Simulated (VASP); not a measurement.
Method: PBE GGA, VASP's PBE PAW potentials (set 64) (plane waves; VASP).

A VASP calculation is set up with these files.

### KPOINTS
```
Automatic mesh
0
Gamma
1 3 1
0 0 0
```

File POSCAR:
```
Sb2Se3
1.0
 12.6488700000   0.0000000000   0.0000000000
  0.0000000000   4.0943960000   0.0000000000
  0.0000000000   0.0000000000  11.9853860000
Sb Se
8 12
direct
  0.1403200000   0.7500000000   0.0380900000
  0.8596800000   0.2500000000   0.9619100000
  0.3596800000   0.2500000000   0.5380900000
  0.6403200000   0.7500000000   0.4619100000
  0.0338100000   0.2500000000   0.3295900000
  0.9661900000   0.7500000000   0.6704100000
  0.4661900000   0.7500000000   0.8295900000
  0.5338100000   0.2500000000   0.1704100000
  0.9483500000   0.7500000000   0.1275300000
  0.0516500000   0.2500000000   0.8724700000
  0.5516500000   0.2500000000   0.6275300000
  0.4483500000   0.7500000000   0.3724700000
  0.2053300000   0.2500000000   0.1921000000
  0.7946700000   0.7500000000   0.8079000000
  0.2946700000   0.7500000000   0.6921000000
  0.7053300000   0.2500000000   0.3079000000
  0.6273500000   0.7500000000   0.0541000000
  0.3726500000   0.2500000000   0.9459000000
  0.8726500000   0.2500000000   0.5541000000
  0.1273500000   0.7500000000   0.4459000000
```

**INCAR**
```
! general
SYSTEM  = Sb2Se3
PREC    = Accurate
ENCUT   = 120
LREAL   = Auto
LASPH   = .TRUE.

! electronic loop
EDIFF   = 1E-6
NELM    = 100
ALGO    = Normal
LMAXMIX = 4

! smearing
ISMEAR  = 0
SIGMA   = 0.01

! functional
GGA     = PE

! ions
ISIF    = 2

! output
LWAVE   = .FALSE.
LCHARG  = .FALSE.
```

POTCAR, in this order: Sb Se (PBE.64 set). Program: vasp_std.

At this cut-off the stress carries a Pulay error, which pulls relaxed volumes low. Unless said otherwise, spin-orbit coupling is left out, though it shifts the bands of the heavy elements here.

**Question.** Estimate the energy per atom (σ→0), pressure, largest force, band gap (on the k-mesh).

**Answer.** 
```
Item                               Value
------------------------  --------------
energy per atom (σ→0)     -4.032 eV/atom
band gap (on the k-mesh)         1.11 eV
pressure                       -8.16 GPa
largest force                 0.302 eV/Å
```

### OSZICAR
```
...
DAV:  10    -0.806363596632E+02   -0.22555E-03   -0.40205E-03   320   0.178E-01    0.131E-01
DAV:  11    -0.806365961183E+02   -0.23646E-03   -0.52276E-04   344   0.664E-02    0.779E-02
DAV:  12    -0.806367282762E+02   -0.13216E-03   -0.13707E-04   312   0.354E-02    0.273E-02
DAV:  13    -0.806367616781E+02   -0.33402E-04   -0.40638E-05   312   0.189E-02    0.122E-02
DAV:  14    -0.806367643354E+02   -0.26573E-05   -0.62167E-06   328   0.626E-03    0.474E-03
DAV:  15    -0.806367658023E+02   -0.14669E-05   -0.23442E-06   256   0.459E-03    0.334E-03
DAV:  16    -0.806367661193E+02   -0.31697E-06   -0.70422E-07   200   0.238E-03
   1 F= -.80636766E+02 E0= -.80636766E+02  d E =-.899363E-24
```

The structure comes from a computed database's Sb2Se3 entry (Pnma) with its cell scaled, so the pressure holds this strain as well as the Pulay error; how it stands against other phases isn't given here. The cell was not relaxed at this level. The k-mesh is coarse (spacing up to 0.52 per Å, 2π included), so the numbers may not be converged in it. The run is one of a series of settings (ENCUT = 120 against 300 in the base run), some of them coarse on purpose.
